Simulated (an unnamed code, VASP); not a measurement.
# Al (Al wire along [110], 4 atoms a period) in two plane-wave programs, part 2 of 2

Wanted: the spread between two codes on one cell, functional and k mesh. Of the first pair: The structure shown is the start of the unnamed-code relaxation below; VASP solves that cell, so the two are compared at the walk's first step.

VASP 6.6.1 and the unnamed code.

So far. Step 4 (Side by side): The forces differ by 1.8 meV/Å r.m.s., which is 2.0 % of the r.m.s. force of 0.089 eV/Å (both taken over all components). Step 5 (unnamed code: relaxation, PBE): This is the run of step 2 again, met here at its other cell.

## (6) VASP: single point, PBE, relaxed atoms in a fixed cell, pair 2

Level of this step: PBE; plane waves and PAW (Al) (VASP).

The same cell, functional, mesh and smearing now go to VASP, with its own data sets.

The input, INCAR:

```
SYSTEM = Al
PREC = Accurate
ENCUT = 400
EDIFF = 1E-06
NELM = 120
ISMEAR = -1
SIGMA = 0.1
LREAL = Auto
ALGO = Normal
GGA = PE
NBANDS = 80
LORBIT = 11
LWAVE = .FALSE.
LCHARG = .FALSE.
ISIF = 2
LASPH = .TRUE.
GGA_COMPAT = .FALSE.
KPAR = 2
```

The input, POSCAR:

```
Al
1.0
    8.8200000000      0.0000000000      0.0000000000
    0.0000000000     11.0850000000      0.0000000000
    0.0000000000      0.0000000000     23.1655037328
Al
35
Direct
    0.4294665010      0.3931688170      0.0000000000
    0.7105180160      0.3855598760      0.0555555560
    0.5705334990      0.6068372360      0.0555555560
    0.2894819840      0.6144461770      0.0000000000
    0.4294665010      0.3931688170      0.1111111110
    0.7105180160      0.3855598760      0.1666666670
    0.5705334990      0.6068372360      0.1666666670
    0.2894819840      0.6144461770      0.1111111110
    0.4294665010      0.3931688170      0.2222222220
    0.7105180160      0.3855598760      0.2777777780
    0.5705334990      0.6068372360      0.2777777780
    0.2894819840      0.6144461770      0.2222222220
    0.4276817049      0.3888123721      0.3362351705
    0.6992123564      0.3730197459      0.3886565422
    0.5598393389      0.5946747576      0.3884880149
    0.2770716578      0.5997040245      0.3332522146
    0.6981629485      0.3752649408      0.4993141361
    0.5591849595      0.5970480361      0.5003463863
    0.2864826734      0.6362914271      0.4442600747
    0.4281363724      0.3915195560      0.5527143995
    0.7125882689      0.3905545766      0.6102904353
    0.5665510883      0.6131840887      0.6107062625
    0.2749725321      0.6011386591      0.5553696625
    0.4294665010      0.3931688170      0.6666666670
    0.7105180160      0.3855598760      0.7222222220
    0.5705334990      0.6068372360      0.7222222220
    0.2894819840      0.6144461770      0.6666666670
    0.4294665010      0.3931688170      0.7777777780
    0.7105180160      0.3855598760      0.8333333330
    0.5705334990      0.6068372360      0.8333333330
    0.2894819840      0.6144461770      0.7777777780
    0.4294665010      0.3931688170      0.8888888890
    0.7105180160      0.3855598760      0.9444444445
    0.5705334990      0.6068372360      0.9444444445
    0.2894819840      0.6144461770      0.8888888890
```

The input, KPOINTS:

```
Automatic mesh
0
Gamma
1 1 2
0 0 0
```

The projector-augmented-wave data sets are Al (PBE family, release 64).

The run is started by

```console
$ mpirun -np 4 vasp_std
```

Log:

```text
[... set-up lines as in an earlier step ...]
 entering main loop
       N       E                     dE             d eps       ncg     rms          rms(c)
DAV:   1     0.284289659759E+03    0.28429E+03   -0.24759E+04   320   0.714E+02
DAV:   2    -0.885559275387E+02   -0.37285E+03   -0.35887E+03   408   0.125E+02
DAV:   3    -0.113917872815E+03   -0.25362E+02   -0.24703E+02   400   0.326E+01
DAV:   4    -0.115000330661E+03   -0.10825E+01   -0.10796E+01   496   0.807E+00
[...]
DAV:  19    -0.105863093588E+03   -0.17864E-04   -0.13808E-05   384   0.843E-03    0.273E-03
DAV:  20    -0.105863097026E+03   -0.34386E-05   -0.19909E-06   312   0.363E-03    0.134E-03
DAV:  21    -0.105863097405E+03   -0.37868E-06   -0.47682E-07   216   0.227E-03
   1 F= -.10586310E+03 E0= -.10565728E+03  d E =-.411638E+00
```

From OUTCAR (step 6):

```text
  Total       -7.3274528      0.4435593    -10.1273163     -0.5078627      0.0249117      0.0392793
  in kB       -5.1834341      0.3137735     -7.1640552     -0.3592617      0.0176225      0.0277862
  external PRESSURE =      -4.0112386 kB  Pullay stress =       0.0000000 kB

 POSITION                                       TOTAL-FORCE (eV/Angst)
 -----------------------------------------------------------------------------------
      3.78789      4.35828      0.00000        -0.049118     -0.025290      0.015070
      6.26677      4.27393      1.28697         0.047080     -0.006497     -0.008810
      5.03211      6.72679      1.28697         0.080387      0.034859      0.134654
      2.55323      6.81114      0.00000        -0.045646      0.011359     -0.007299
      3.78789      4.35828      2.57394        -0.058241     -0.038663      0.003811
      6.26677      4.27393      3.86092         0.061400     -0.071083     -0.095024
      5.03211      6.72679      3.86092        -0.000689      0.075951      0.023707
      2.55323      6.81114      2.57394        -0.027914     -0.011308     -0.004853
      3.78789      4.35828      5.14789         0.015061     -0.040178      0.322507
      6.26677      4.27393      6.43486         0.074552     -0.057991      0.089202
      5.03211      6.72679      6.43486        -0.074644      0.087120      0.076509
      2.55323      6.81114      5.14789        -0.065222      0.044626      0.095191
      3.77215      4.30999      7.78906         0.006980      0.002091     -0.012695
      6.16705      4.13492      9.00342        -0.005074     -0.000550     -0.000891
[...]
-----------------------------------------------------------------------------------
    total drift:                                0.003584      0.002078     -0.000654

  FREE ENERGIE OF THE ION-ELECTRON SYSTEM (eV)
  ---------------------------------------------------
  free  energy   TOTEN  =      -105.8630974049 eV

  energy  without entropy=     -105.4514598826  energy(sigma->0) =     -105.65727864

[... 2 parts as in an earlier step ...]

[... 1 further part left out ...]
[key lines of the parts left out:]
E-fermi :  -1.0460
```

## (7) Differences

Forces on 10 of the 35 atoms, those with the largest forces and the largest differences (eV/Å; atoms numbered as in POSCAR):

```
atom         unnamed x, y, z            VASP x, y, z
 Al3     0.080, 0.038, 0.134     0.080, 0.035, 0.135
 Al6   0.060, -0.073, -0.095   0.061, -0.071, -0.095
 Al9    0.017, -0.043, 0.325    0.015, -0.040, 0.323
Al11    -0.075, 0.092, 0.076    -0.075, 0.087, 0.077
Al13   0.006, -0.001, -0.007    0.007, 0.002, -0.013
Al20    0.003, -0.003, 0.007     0.004, 0.001, 0.012
Al22  -0.007, -0.007, -0.014  -0.007, -0.011, -0.015
Al24   0.068, -0.013, -0.345   0.067, -0.010, -0.342
Al27   -0.103, 0.054, -0.089   -0.105, 0.052, -0.089
Al30    0.085, 0.037, -0.137    0.087, 0.035, -0.138
```

The forces differ by 1.9 meV/Å r.m.s., which is 3.0 % of the r.m.s. force of 0.064 eV/Å (both taken over all components).

## (8) Outcome

| Item | Value |
| --- | --- |
| r.m.s. force difference (single point, PBE, start cell, pair 1) | 1.8 meV/Å |
| r.m.s. force difference (single point, PBE, relaxed atoms in a fixed cell, pair 2) | 1.9 meV/Å |

The r.m.s. force difference is 1.9 meV/Å (single point, PBE, relaxed atoms in a fixed cell, pair 2), within the 12 meV/Å picked in this series as the mark of a large difference. How closely two codes agree says nothing of how well the functional describes the real material.

[Lines on the potential files, build, host, timing and source positions are cut from VASP's logs without a mark.]

[Logs are printed without paths, hosts, clocks, repeated set-up lines and the standing remarks that a program may print on its own settings, such as how far it seeks lower states.]

[Hosts, paths, dates, database ids (printed as entryN), source tags and the programs' standing remarks are cut or masked in the printed files.]

[VASP runs that did not converge can be left out without a line of their own.]
